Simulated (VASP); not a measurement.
Given:

```
CELL_PARAMETERS angstrom
      0.00000     2.72382     2.72382
      2.72382     0.00000     2.72382
      2.72382     2.72382     0.00000
ATOMIC_POSITIONS crystal
  Mg 0.00000 0.00000 0.00000
  Se 0.50000 0.50000 0.50000
```

Level of theory: PBEsol GGA, VASP's PBE PAW potentials (set 64) (plane waves; VASP). Settings: 400 eV cut-off, 8×8×8 Γ-centred mesh, Gaussian smearing of 0.010 eV, potentials Mg Se.

The dielectric response may not be converged in the k-mesh; for small gaps it tends to come out too large.

Question: The job: MgSe (rock salt), 2 atoms, PBEsol, DFPT for ε, Born charges and Γ modes, 400 eV, 8×8×8 Γ-centred mesh. Roughly how much core time does it take on a busy server core?

Answer: About 2 core-minutes (one run on a shared machine, a rough figure). It had 29 irreducible k-points, 8 bands, up to 754 plane waves and 112 electronic steps.

The compound is MgSe in the rock salt structure. It was relaxed first.
